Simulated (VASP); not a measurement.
Level of theory: r2SCAN meta-GGA, VASP's PBE PAW potentials (set 64) (plane waves; VASP).

VASP input:

### POSCAR
```
ZnS
1
    0.0000000000     2.6446406723     2.6446406723
    2.6446406723     0.0000000000     2.6446406723
    2.6446406723     2.6446406723     0.0000000000
Zn S
1 1
Direct
  0.0000000000   0.0000000000   0.0000000000
  0.2500000000   0.2500000000   0.2500000000
```

File KPOINTS:
```
kpoints
0
Gamma
  8 8 8
0 0 0
```

### INCAR
```
! general
SYSTEM  = ZnS
PREC    = Accurate
ENCUT   = 480
LREAL   = .False.
LASPH   = .True.

! electronic loop
EDIFF   = 1E-7
NELM    = 100
ALGO    = Normal
LMAXMIX = 4
LMIXTAU = .True.

! smearing
ISMEAR  = 0
SIGMA   = 0.05

! functional
METAGGA = R2SCAN

! ions
IBRION  = 2
NSW     = 40
ISIF    = 3
EDIFFG  = -0.01
PSTRESS = 50

! output
LWAVE   = .False.
LCHARG  = .False.
```

POTCAR, in this order: Zn S (PBE.64 set). Program: vasp_std.

Problem. Estimate the energy per atom (σ→0), band gap (on the k-mesh).

Solution. 
| Property | Result |
|---|---|
| energy per atom (σ→0) | -9417 meV/atom |
| band gap (on the k-mesh) | 2.98 eV |

File OSZICAR:
```
...
DAV:  18    -0.188343620060E+02   -0.16634E-05   -0.76136E-07   774   0.127E-02    0.866E-03
DAV:  19    -0.188343616880E+02    0.31803E-06   -0.10371E-08   447   0.117E-03    0.868E-03
DAV:  20    -0.188343619412E+02   -0.25325E-06   -0.41947E-08   537   0.305E-03    0.868E-03
DAV:  21    -0.188343614027E+02    0.53858E-06   -0.90275E-09   422   0.223E-03    0.826E-03
DAV:  22    -0.188343615298E+02   -0.12712E-06   -0.13679E-09   397   0.535E-04    0.808E-03
DAV:  23    -0.188343612340E+02    0.29580E-06   -0.99968E-09   397   0.234E-03    0.607E-03
DAV:  24    -0.188343613046E+02   -0.70623E-07   -0.11958E-08   407   0.253E-03
   1 F= -.17679873E+02 E0= -.17679873E+02  d E =-.176799E+02
```

The compound is ZnS in the zinc blende structure. It was relaxed first under an external pressure of 5 GPa. With PSTRESS set, F and E0 in the last line of OSZICAR include the pressure–volume term; the energy per atom in the table doesn't.
